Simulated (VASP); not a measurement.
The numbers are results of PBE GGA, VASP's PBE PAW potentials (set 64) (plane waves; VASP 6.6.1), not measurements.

Input for VASP

**KPOINTS**
```
K-points
0
gamma
10 10 6
```

### INCAR
```
ISIF = 2   ! forces and stress, cell fixed
ALGO = Normal
LWAVE = .FALSE.
LREAL = .FALSE.   ! projection in real space or not
GGA = PE
ISPIN = 2
SIGMA = 0.1
ENCUT = 480
EDIFF = 1E-7   ! SCF stop (eV)
PREC = Accurate
ISMEAR = 1   ! Methfessel-Paxton
SYSTEM = MnAs
MAGMOM = 2*2.9 2*-0.1
LCHARG = .FALSE.
LMAXMIX = 4   ! l cut-off of mixed one-centre charges
LASPH = .TRUE.
NELM = 100
LORBIT = 10
```

File POSCAR:
```
MnAs
1.0
  1.8231376028  -3.1577664851   0.0000000000
  1.8231376028   3.1577664851   0.0000000000
  0.0000000000   0.0000000000   5.4965676819
Mn As
2 2
Cart
  0.0000000000   0.0000000000   2.7482838410
  0.0000000000   0.0000000000   0.1999999997
  1.8231376028   1.0525909335   1.3741419205
  1.8231376028  -1.0525909335   4.1224257614
```

POTCAR, in this order: Mn_pv As (PBE.64 set). Program: vasp_std.

Output

File OSZICAR:
```
       N       E                     dE             d eps       ncg     rms          rms(c)
DAV:   1     0.323243850174E+03    0.32324E+03   -0.18123E+04  7464   0.151E+03
DAV:   2    -0.108648496382E+02   -0.33411E+03   -0.32257E+03  7251   0.420E+02
DAV:   3    -0.302894948682E+02   -0.19425E+02   -0.18821E+02  8834   0.105E+02
DAV:   4    -0.307319605274E+02   -0.44247E+00   -0.43998E+00  7681   0.149E+01
DAV:   5    -0.307373967069E+02   -0.54362E-02   -0.54342E-02  8424   0.197E+00    0.180E+01
DAV:   6    -0.318982913060E+02   -0.11609E+01   -0.41644E+01  7548   0.658E+01    0.211E+01
DAV:   7    -0.280239869941E+02    0.38743E+01   -0.17231E+01  7374   0.459E+01    0.530E+00
DAV:   8    -0.281357877082E+02   -0.11180E+00   -0.12376E+00  7647   0.820E+00    0.373E+00
DAV:   9    -0.281867104232E+02   -0.50923E-01   -0.83492E-01  8960   0.107E+01    0.425E+00
DAV:  10    -0.281007415856E+02    0.85969E-01   -0.40745E-01  9127   0.680E+00    0.981E-01
DAV:  11    -0.281025769027E+02   -0.18353E-02   -0.18773E-02  7378   0.116E+00    0.509E-01
DAV:  12    -0.281023227814E+02    0.25412E-03   -0.40114E-03  7790   0.593E-01    0.167E-01
DAV:  13    -0.281023798240E+02   -0.57043E-04   -0.43951E-04  8494   0.215E-01    0.514E-02
DAV:  14    -0.281023722030E+02    0.76210E-05   -0.67438E-05  8895   0.928E-02    0.174E-02
DAV:  15    -0.281023698730E+02    0.23300E-05   -0.81295E-06  7422   0.305E-02    0.955E-03
DAV:  16    -0.281023679645E+02    0.19085E-05   -0.15629E-06  8084   0.109E-02    0.395E-03
DAV:  17    -0.281023669884E+02    0.97610E-06   -0.40861E-07  6531   0.700E-03    0.120E-03
DAV:  18    -0.281023667647E+02    0.22368E-06   -0.48964E-08  3790   0.214E-03    0.662E-04
DAV:  19    -0.281023667331E+02    0.31591E-07   -0.11920E-08  3733   0.110E-03
   1 F= -.28102367E+02 E0= -.28102364E+02  d E =-.790040E-05  mag=     5.5820
```

### OUTCAR
```
------------------------ aborting loop because EDIFF is reached ----------------------------------------
  FORCE on cell =-STRESS in cart. coord.  units (eV):
  Direction    XX          YY          ZZ          XY          YZ          ZX
  --------------------------------------------------------------------------------------
  Total        0.6123747      0.6123745      0.8396692      0.0000000      0.0000000      0.0000000
  in kB       15.5026797     15.5026751     21.2567943      0.0000000      0.0000000      0.0000000
  external PRESSURE =      17.4207164 kB  Pullay stress =       0.0000000 kB
  volume of cell :       63.29
      direct lattice vectors                 reciprocal lattice vectors
     1.823137603 -3.157766485  0.000000000     0.274252475 -0.158339764  0.000000000
     1.823137603  3.157766485  0.000000000     0.274252475  0.158339764  0.000000000
     0.000000000  0.000000000  5.496567682     0.000000000  0.000000000  0.181931718
 POSITION                                       TOTAL-FORCE (eV/Angst)
 -----------------------------------------------------------------------------------
      0.00000      0.00000      2.74828        -0.000000      0.000000      0.705844
      0.00000      0.00000      0.20000         0.000000     -0.000000     -1.774512
      1.82314      1.05259      1.37414         0.000000     -0.000000      0.612051
      1.82314     -1.05259      4.12243        -0.000000     -0.000000      0.456616
 -----------------------------------------------------------------------------------
    total drift:                                0.000001      0.000101     -0.000870
  FREE ENERGIE OF THE ION-ELECTRON SYSTEM (eV)
  ---------------------------------------------------
  free  energy   TOTEN  =       -28.1023667331 eV

  energy  without entropy=      -28.1023588327  energy(sigma->0) =      -28.10236410

 total charge

# of ion       s       p       d       tot
------------------------------------------
    1        0.297   6.274   5.126  11.698
    2        0.301   6.278   5.143  11.721
    3        1.212   1.572   0.075   2.860
    4        1.221   1.511   0.052   2.783
--------------------------------------------------
tot          3.031  15.635  10.396  29.062

 magnetization (x)

# of ion       s       p       d       tot
------------------------------------------
    1        0.032   0.025   2.823   2.879
    2        0.030   0.025   2.764   2.818
    3       -0.002  -0.125   0.009  -0.118
    4        0.002  -0.117   0.007  -0.107
--------------------------------------------------
tot          0.061  -0.191   5.603   5.473
```
(Selected blocks of OUTCAR.)

The compound is MnAs in the NiAs type structure. This cell was strained or had an atom moved on purpose.
